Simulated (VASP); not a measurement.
All values below come from PBEsol GGA, VASP's PBE PAW potentials (set 64) (plane waves; VASP 6.6.1).

VASP ran on this input.

**INCAR**
```
SYSTEM = MnNi3
PREC = Accurate
ENCUT = 300
EDIFF = 1E-6
NELM = 100
ALGO = Normal
LREAL = .FALSE.
LASPH = .TRUE.
ISMEAR = -1
SIGMA = 0.1
GGA = PS
LMAXMIX = 4
LWAVE = .FALSE.
LCHARG = .FALSE.
ISIF = 2
ISPIN = 2
LORBIT = 11
```

**KPOINTS**
```
Automatic
0
Gamma
6 6 6
0 0 0
```

File POSCAR:
```
MnNi3
1
    3.4726010000     0.0000000000     0.0000000000
    0.0000000000     3.4726010000     0.0000000000
    0.0000000000     0.0000000000     3.4726010000
Mn Ni
1 3
Direct
  0.0000000000   0.0000000000   0.0000000000
  0.0000000000   0.5000000000   0.5000000000
  0.5000000000   0.0000000000   0.5000000000
  0.5000000000   0.5000000000   0.0000000000
```

POTCAR, in this order: Mn_pv Ni (PBE.64 set). Program: vasp_std. The INCAR's line for the spin-polarised start is left out here.

Output

File OSZICAR:
```
       N       E                     dE             d eps       ncg     rms          rms(c)
DAV:   1     0.241965177556E+03    0.24197E+03   -0.15011E+04  2768   0.137E+03
DAV:   2    -0.197744269170E+02   -0.26174E+03   -0.24860E+03  2418   0.333E+02
DAV:   3    -0.321263353015E+02   -0.12352E+02   -0.11990E+02  2598   0.939E+01
DAV:   4    -0.322960055971E+02   -0.16967E+00   -0.16961E+00  2770   0.107E+01
DAV:   5    -0.323021116275E+02   -0.61060E-02   -0.61060E-02  2876   0.188E+00    0.266E+01
DAV:   6    -0.330201725878E+02   -0.71806E+00   -0.38347E+01  2610   0.959E+01    0.267E+01
DAV:   7    -0.324643234414E+02    0.55585E+00   -0.55252E+01  2754   0.703E+01    0.308E+01
DAV:   8    -0.283080312976E+02    0.41563E+01   -0.11313E+01  2950   0.504E+01    0.724E+00
DAV:   9    -0.284494222054E+02   -0.14139E+00   -0.54505E-01  2600   0.841E+00    0.325E+00
DAV:  10    -0.285192221215E+02   -0.69800E-01   -0.73036E-02  3144   0.303E+00    0.186E+00
DAV:  11    -0.285365918423E+02   -0.17370E-01   -0.44880E-02  3264   0.256E+00    0.109E+00
DAV:  12    -0.285374857919E+02   -0.89395E-03   -0.17669E-02  2542   0.175E+00    0.511E-01
DAV:  13    -0.285376348813E+02   -0.14909E-03   -0.20345E-03  2850   0.496E-01    0.138E-01
DAV:  14    -0.285376478912E+02   -0.13010E-04   -0.30165E-04  3222   0.168E-01    0.549E-02
DAV:  15    -0.285376585769E+02   -0.10686E-04   -0.25081E-05  2560   0.508E-02    0.383E-02
DAV:  16    -0.285376584363E+02    0.14063E-06   -0.12277E-05  2662   0.494E-02    0.228E-02
DAV:  17    -0.285376603021E+02   -0.18658E-05   -0.11889E-06  1542   0.181E-02    0.778E-03
DAV:  18    -0.285376607758E+02   -0.47364E-06   -0.82820E-07  1314   0.916E-03
   1 F= -.28537661E+02 E0= -.28462131E+02  d E =-.151060E+00  mag=     4.1596
```

### OUTCAR
```
------------------------ aborting loop because EDIFF is reached ----------------------------------------
  FORCE on cell =-STRESS in cart. coord.  units (eV):
  Direction    XX          YY          ZZ          XY          YZ          ZX
  --------------------------------------------------------------------------------------
  Total        1.3529099      1.3529099      1.3529099      0.0000000     -0.0000000      0.0000000
  in kB       51.7624454     51.7624454     51.7624454      0.0000000     -0.0000000      0.0000000
  external PRESSURE =      51.7624454 kB  Pullay stress =       0.0000000 kB
  volume of cell :       41.88
      direct lattice vectors                 reciprocal lattice vectors
     3.472601000  0.000000000  0.000000000     0.287968586  0.000000000  0.000000000
     0.000000000  3.472601000  0.000000000     0.000000000  0.287968586  0.000000000
     0.000000000  0.000000000  3.472601000     0.000000000  0.000000000  0.287968586
 POSITION                                       TOTAL-FORCE (eV/Angst)
 -----------------------------------------------------------------------------------
      0.00000      0.00000      0.00000         0.000000      0.000000      0.000000
      0.00000      1.73630      1.73630         0.000000      0.000000      0.000000
      1.73630      0.00000      1.73630         0.000000      0.000000      0.000000
      1.73630      1.73630      0.00000         0.000000      0.000000      0.000000
 -----------------------------------------------------------------------------------
    total drift:                               -0.000000      0.000000     -0.000000
  FREE ENERGIE OF THE ION-ELECTRON SYSTEM (eV)
  ---------------------------------------------------
  free  energy   TOTEN  =       -28.5376607758 eV

  energy  without entropy=      -28.3866008526  energy(sigma->0) =      -28.46213081

 total charge

# of ion       s       p       d       tot
------------------------------------------
    1        0.391   6.347   5.059  11.797
    2        0.542   0.582   8.348   9.471
    3        0.542   0.582   8.348   9.471
    4        0.542   0.582   8.348   9.471
--------------------------------------------------
tot          2.016   8.092  30.102  40.210

 magnetization (x)

# of ion       s       p       d       tot
------------------------------------------
    1        0.012   0.021   2.924   2.957
    2       -0.018  -0.026   0.429   0.385
    3       -0.018  -0.026   0.429   0.385
    4       -0.018  -0.026   0.429   0.385
--------------------------------------------------
tot         -0.041  -0.059   4.211   4.112
```
(Selected blocks of OUTCAR.)

OUTCAR:
```
 val. band max:       10.0731159415   @ k =   0.5000   0.1667   0.1667

 cond. band min:      10.1087304795   @ k =   0.3333   0.1667   0.0000


 Fermi energy:        10.0916200304

 spin component 1

 k-point     1 :       0.0000    0.0000    0.0000
  band No.  band energies     occupation
      1     -39.1051      1.00000
      2     -39.1051      1.00000
      3     -39.1051      1.00000
      4       0.7759      1.00000
      5       4.7674      1.00000
      6       4.7674      1.00000
      7       5.3613      1.00000
      8       5.5943      1.00000
      9       5.5943      1.00000
     10       5.5943      1.00000
     11       7.6923      1.00000
     12       7.6923      1.00000
     13       7.6923      1.00000
     14       8.9545      0.99999
     15       8.9545      0.99999
     16       9.5376      0.99609
     17       9.7839      0.95596
     18       9.7839      0.95596
     19       9.7839      0.95596
     20       9.9573      0.79300
     21       9.9573      0.79300
     22      10.3466      0.07246
     23      10.3466      0.07246
     24      10.3466      0.07246
     25      12.5907      0.00000
     26      12.5907      0.00000
     27      12.5907      0.00000
     28      20.0134      0.00000
     29      20.0134      0.00000
     30      20.4963      0.00000

 k-point     2 :       0.1667    0.0000    0.0000
  band No.  band energies     occupation
      1     -39.1078      1.00000
      2     -39.1050      1.00000
      3     -39.1050      1.00000
      4       1.1532      1.00000
      5       4.8754      1.00000
      6       4.9674      1.00000
      7       5.5055      1.00000
      8       5.7216      1.00000
      9       5.7398      1.00000
     10       5.7398      1.00000
     11       7.5384      1.00000
     12       7.8097      1.00000
     13       7.8097      1.00000
     14       8.8131      1.00000
     15       9.0082      0.99998
     16       9.1413      0.99993
...
```

At this cut-off the stress carries a Pulay error, which pulls relaxed volumes low. The run has a spin-polarised start. Other spin orders were not tried in this run.

The structure comes from a computed database's MnNi3 entry (Pm-3m); how it stands against other phases isn't given here. The cell was not relaxed at this level: the entry's lattice was scaled by 0.98, so the volume is 5.9 % below the entry's, and the pressure belongs to this compressed cell. The k-mesh is coarse (spacing up to 0.30 per Å, 2π included), so the numbers may not be converged in it.
